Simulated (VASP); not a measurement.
VASP ran on this input.

**POSCAR**
```
Cd
1
    1.4900000000    -2.5807560000     0.0000000000
    1.4900000000     2.5807560000     0.0000000000
    0.0000000000     0.0000000000     5.6200000000
Cd
2
Direct
  0.3333330000   0.6666670000   0.2500000000
  0.6666670000   0.3333330000   0.7500000000
```

File KPOINTS:
```
Automatic mesh
0
Gamma
11 11 5
0 0 0
```

**INCAR**
```
SYSTEM = Cd
PREC = Accurate
ENCUT = 400
EDIFF = 1E-6
NELM = 100
ALGO = Normal
LREAL = .FALSE.
LASPH = .TRUE.
ISMEAR = 1
SIGMA = 0.8
GGA = PE
LMAXMIX = 4
LWAVE = .FALSE.
LCHARG = .FALSE.
ISIF = 2
```

POTCAR, in this order: Cd (PBE.64 set). Program: vasp_std.

Task: What happens when VASP runs on this input?

Result: There is a fault: SIGMA is far too large. The run ends without an error. Against the sound run, the energy per atom (σ→0) decreases by 0.001 eV/atom; the pressure rises by 0.05 GPa. Both runs use the same 11×11×5 mesh, whose convergence was not tested; in a metal, shifts this small can come from the mesh as much as from the smearing.

### standard output
```
 POSCAR found type information on POSCAR Cd
 POSCAR found :  1 types and       2 ions
 Reading from existing POTCAR
 Reading from existing POTCAR
 LDA part: xc-table for (Slater+PW92), standard interpolation
 POSCAR, INCAR and KPOINTS ok, starting setup
 WAVECAR not read
 entering main loop
       N       E                     dE             d eps       ncg     rms          rms(c)
DAV:   1     0.143082989617E+03    0.14308E+03   -0.11733E+04  1552   0.124E+03
DAV:   2     0.130540750890E+01   -0.14178E+03   -0.13947E+03  1576   0.344E+02
DAV:   3    -0.154701509919E+01   -0.28524E+01   -0.28481E+01  1928   0.585E+01
DAV:   4    -0.155013688720E+01   -0.31218E-02   -0.31217E-02  1816   0.164E+00
DAV:   5    -0.155014568000E+01   -0.87928E-05   -0.87928E-05  1944   0.838E-02    0.464E+00
DAV:   6    -0.145261284286E+01    0.97533E-01   -0.28378E-01  1648   0.693E+00    0.366E+00
DAV:   7    -0.144723158673E+01    0.53813E-02   -0.32776E-02  1736   0.189E+00    0.165E+00
DAV:   8    -0.144731437856E+01   -0.82792E-04   -0.35839E-03  1712   0.869E-01    0.938E-02
DAV:   9    -0.144735366882E+01   -0.39290E-04   -0.22521E-05  2016   0.566E-02    0.363E-02
DAV:  10    -0.144739106693E+01   -0.37398E-04   -0.34469E-05  1728   0.655E-02    0.393E-03
DAV:  11    -0.144739145382E+01   -0.38690E-06   -0.36680E-08  1240   0.209E-03
   1 F= -.14473915E+01 E0= -.14478846E+01  d E =0.147947E-02
```

### OUTCAR
```
------------------------ aborting loop because EDIFF is reached ----------------------------------------
  FORCE on cell =-STRESS in cart. coord.  units (eV):
  Direction    XX          YY          ZZ          XY          YZ          ZX
  --------------------------------------------------------------------------------------
  Total        0.8063842      0.8063843      0.3353801     -0.0000000      0.0000000     -0.0000000
  in kB       29.8918672     29.8918741     12.4322107     -0.0000000      0.0000000     -0.0000000
  external PRESSURE =      24.0719840 kB  Pullay stress =       0.0000000 kB
  volume of cell :       43.22
      direct lattice vectors                 reciprocal lattice vectors
     1.490000000 -2.580756000  0.000000000     0.335570470 -0.193741679  0.000000000
     1.490000000  2.580756000  0.000000000     0.335570470  0.193741679  0.000000000
     0.000000000  0.000000000  5.620000000     0.000000000  0.000000000  0.177935943
 POSITION                                       TOTAL-FORCE (eV/Angst)
 -----------------------------------------------------------------------------------
      1.49000      0.86025      1.40500         0.000000     -0.000000      0.000000
      1.49000     -0.86025      4.21500        -0.000000      0.000000      0.000000
 -----------------------------------------------------------------------------------
    total drift:                               -0.000000      0.000194      0.000001
  FREE ENERGIE OF THE ION-ELECTRON SYSTEM (eV)
  ---------------------------------------------------
  free  energy   TOTEN  =        -1.4473914538 eV

  energy  without entropy=       -1.4488709235  energy(sigma->0) =       -1.44788461
```
(Selected blocks of OUTCAR.)

To mend it, set SIGMA = 0.1.

The mended run (PBE GGA, plane waves, VASP's PBE PAW potentials (set 64)) converges, and its OSZICAR ends with
```
   1 F= -.14452467E+01 E0= -.14451882E+01  d E =-.175530E-03
```

The compound is Cd in the hcp structure. The cell was not relaxed at this level.
